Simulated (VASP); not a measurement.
VASP runs on LiH (space group Fm-3m) share one base input (PBE0 hybrid, plane waves, VASP's PBE PAW potentials (set 64)) and change the settings named in each case.

INCAR:
```
SYSTEM = LiH
PREC = Accurate; ENCUT = 400; LREAL = .False.
LASPH = .True.; ISYM = 3
EDIFF = 1E-6; NELM = 100; ALGO = Normal
ISMEAR = -1; SIGMA = 0.02
GGA = PE; LHFCALC = .True.; AEXX = 0.25
HFRCUT = -1; PRECFOCK = Fast
ISIF = 2
LWAVE = .False.; LCHARG = .False.
```

### KPOINTS
```
Automatic
0
gamma
 7 7 7
```

File POSCAR:
```
LiH
1
    0.0000000000     1.9891360000     1.9891360000
    1.9891360000     0.0000000000     1.9891360000
    1.9891360000     1.9891360000     0.0000000000
Li H
1 1
Direct
  0.0000000000   0.0000000000   0.0000000000
  0.5000000000   0.5000000000   0.5000000000
```

POTCAR, in this order: Li_sv H (PBE.64 set). Program: vasp_std.

```json
[
 {"change": "base run", "E(σ→0) (eV/atom)": "-3.5857", "pressure (GPa)": "-2.99"},
 {"change": "AEXX removed, HFRCUT removed, ISYM removed, LHFCALC removed, PRECFOCK removed", "E(σ→0) (eV/atom)": "-3.0780", "pressure (GPa)": "…"},
 {"change": "HFRCUT removed, HFSCREEN = 0.2", "E(σ→0) (eV/atom)": "-3.4175", "pressure (GPa)": "-3.06"},
 {"change": "KPOINTS 3×3×3 Γ-centred mesh", "E(σ→0) (eV/atom)": "-3.6059", "pressure (GPa)": "-4.08"},
 {"change": "KPOINTS 4×4×4 Γ-centred mesh", "E(σ→0) (eV/atom)": "-3.5790", "pressure (GPa)": "-2.83"},
 {"change": "KPOINTS 5×5×5 Γ-centred mesh", "E(σ→0) (eV/atom)": "-3.5863", "pressure (GPa)": "…"},
 {"change": "KPOINTS 8×8×8 Γ-centred mesh", "E(σ→0) (eV/atom)": "-3.5858", "pressure (GPa)": "-2.98"},
 {"change": "ENCUT = 320", "E(σ→0) (eV/atom)": "-3.7077", "pressure (GPa)": "-8.96"},
 {"change": "ENCUT = 280", "E(σ→0) (eV/atom)": "-3.9320", "pressure (GPa)": "-10.00"},
 {"change": "KPOINTS 4×4×4 Γ-centred mesh shifted by (0.5, 0.5, 0.5)", "E(σ→0) (eV/atom)": "-3.5891", "pressure (GPa)": "-3.09"},
 {"change": "EDIFF = 1E-08", "E(σ→0) (eV/atom)": "-3.5857", "pressure (GPa)": "-2.99"}
]
```

Task: What belongs in the gaps?

Result: 
- KPOINTS 5×5×5 Γ-centred mesh, pressure (GPa): -3.00
- AEXX removed, HFRCUT removed, ISYM removed, LHFCALC removed, PRECFOCK removed, pressure (GPa): -2.90

Energies of different potentials or functionals have different zeros. The 400 eV cutoff is too low for converged pressures with Li_sv: the pressure still moves by several GPa between 320 and 400 eV, so its size and sign don't tell whether the cell is stretched or compressed. The energy falls as the cutoff is lowered, against the usual variational trend, which is an artefact of too small a basis for these potentials and no sign of a better energy. Only the shifts between runs at the same cutoff show the effect of mesh or functional.

Left out are runs that ran out of time, are held back, or changed the cell or the kind of run, fixed moments of cells without a moment, rows past the twelfth, gaps on odd meshes, pressures of charged cells and columns that move by less than the noise.

The structure comes from a computed database's LiH entry; how it stands against other phases isn't given here. The cell was not relaxed at this level, its lattice was scaled by up to 2.5 %.
